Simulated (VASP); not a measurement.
```yaml
crystal:
  lattice:
    - [0.00000, 2.33580, 2.33580]
    - [2.33580, 0.00000, 2.33580]
    - [2.33580, 2.33580, 0.00000]
  atoms:
    - { symbol: Zr, position: [0.00000, 0.00000, 0.00000] }
    - { symbol: N, position: [0.50000, 0.50000, 0.50000] }
```

The base run (VASP): PBE GGA, plane waves, VASP's PBE PAW potentials (set 64). Settings: 520 eV cut-off, 12×12×12 Γ-centred mesh, first-order Methfessel-Paxton smearing of 0.10 eV, potentials Zr_sv N.

The base run took about 10 core-seconds. Costs are core time on shared hosts, one run each; read them as rough ratios.

Pressures at a finite cut-off, here 520 eV, hold a Pulay part, which wasn't tested here.

```json
[
 {"setting": "base run", "cost over the base run": "reference", "electronic steps": "13", "pressure (GPa)": "-11.00"},
 {"setting": "GGA = 91", "cost over the base run": "within a factor of 2", "electronic steps": "13", "pressure (GPa)": "-10.74"},
 {"setting": "GGA = RE", "cost over the base run": "within a factor of 2", "electronic steps": "13", "pressure (GPa)": "-8.42"},
 {"setting": "GGA = AM", "cost over the base run": "within a factor of 2", "electronic steps": "13", "pressure (GPa)": "-17.96"},
 {"setting": "AGGAC = 0.0, GGA = BO, LUSE_VDW = .TRUE., PARAM1 = 0.1833333333, PARAM2 = 0.22", "cost over the base run": "about 2 times", "electronic steps": "13", "pressure (GPa)": "-11.08"},
 {"setting": "GGA removed, LMIXTAU = .TRUE., METAGGA = R2SCAN", "cost over the base run": "about 5 times", "electronic steps": "17", "pressure (GPa)": "-12.67"},
 {"setting": "GGA removed, LMIXTAU = .TRUE., METAGGA = SCAN", "cost over the base run": "[?]", "electronic steps": "[?]", "pressure (GPa)": "[?]"}
]
```

Question: What belongs in the gaps?

Answer: 
- GGA removed, LMIXTAU = .TRUE., METAGGA = SCAN, cost over the base run: about 6 times
- GGA removed, LMIXTAU = .TRUE., METAGGA = SCAN, electronic steps: 21
- GGA removed, LMIXTAU = .TRUE., METAGGA = SCAN, pressure (GPa): -13.55

Left out are runs that failed, have no time on record or changed the cell.

The compound is ZrN in the rock salt structure. The cell was not relaxed at this level.
